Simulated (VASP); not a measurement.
Here is the system:

```xyz
2
Lattice="0.0000 2.2700 2.2700 2.2700 0.0000 2.2700 2.2700 2.2700 0.0000" Properties=species:S:1:pos:R:3 pbc="T T T"
Ag     0.0000     0.0000     0.0000
F      2.2700     2.2700     2.2700
```

Level of theory: PBEsol GGA, VASP's PBE PAW potentials (set 64) (plane waves; VASP). Settings: 620 eV cut-off, 14×14×14 Γ-centred mesh, first-order Methfessel-Paxton smearing of 0.10 eV, potentials Ag F.

Energy and stress use the plane-wave basis of the starting cell.

### Question
The ions, cell shape and volume at an external pressure of 45.0 GPa are relaxed. Predict the relaxed structure.

### Answer

```xyz
2
Lattice="0.0000 2.2245 2.2245 2.2245 0.0000 2.2245 2.2245 2.2245 0.0000" Properties=species:S:1:pos:R:3 pbc="T T T"
Ag     2.2245     4.4490     2.2245
F      2.2245     2.2245     2.2245
```
Space group Fm-3m (225), at a tolerance of 0.03 Å.

### Question
How do energy and volume change from the first to the last step?

### Answer
The energy (σ→0) changes by +159.1 meV/atom and the volume by -5.9 %, in 4 ionic steps.

The structure was generated: AgF was put into the rock salt type (Fm-3m), which need not be its known phase. This run relaxes it under an external pressure of 45 GPa. Symmetry was kept, so distortions that lower it aren't found.
